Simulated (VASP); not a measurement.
Wanted: the native input for a VASP 6.6.1 run.

| Quantity | Value |
| --- | --- |
| Task | single point |
| Functional | PBE |
| Dispersion | D3(BJ) |
| Potentials or basis | VASP PAW PBE potentials, release 64 (W_sv, N) |
| Cutoff | 520 eV |
| k mesh | 18 × 18 × 1 |
| Occupations | gaussian, width 0.1 eV |
| Spin | no spin polarisation |
| Dipole correction | yes |
| Further INCAR settings | ALGO = Fast; EDIFF = 1e-06; NBANDS = 24 |

The structure of W2N lies in POSCAR:

```
W2N
1.0
    2.7631953966      0.0000000000      0.0000000000
   -1.3815976983      2.3929974091      0.0000000000
    0.0000000000      0.0000000000     30.0000000000
W N
2 1
Direct
    0.3333333333      0.6666666667      0.5487186473
    0.6666666667      0.3333333333      0.4512813527
    0.0000000000      0.0000000000      0.5000000000
```

The cell was built by a generator and needn't be a form met in nature.

The input as run:

INCAR

```
ALGO = Fast
DIPOL = 0.5 0.5 0.500
EDIFF = 1E-6
ENCUT = 520
GGA = PE
IDIPOL = 3
ISIF = 2
ISMEAR = 0
IVDW = 12
LASPH = T
LCHARG = F
LDIPOL = T
LREAL = F
LWAVE = F
NBANDS = 24
NELM = 100
PREC = Accurate
SIGMA = 0.1
```

KPOINTS

```
k-points
0
Gamma
  18 18 1
```

Potentials or basis: VASP PAW PBE potentials, release 64 (W_sv, N).

Command:

```console
$ cat potpaw_PBE.64/W_sv/POTCAR potpaw_PBE.64/N/POTCAR > POTCAR
$ mpirun -np 1 vasp_std > vasp.out
```

It gave:

```yaml
Largest_force: 0.082 eV/Å
Band_gap_on_the_k_mesh: none (metal or under the smearing width)
Dispersion_energy_per_atom: -0.325 eV
```

Wall time 4.2 min on 1 thread of Intel(R) Xeon(R) Platinum 8259CL CPU @ 2.50GHz (Skylake/Cascade Lake), on a shared host, peak memory 0.45 GiB.
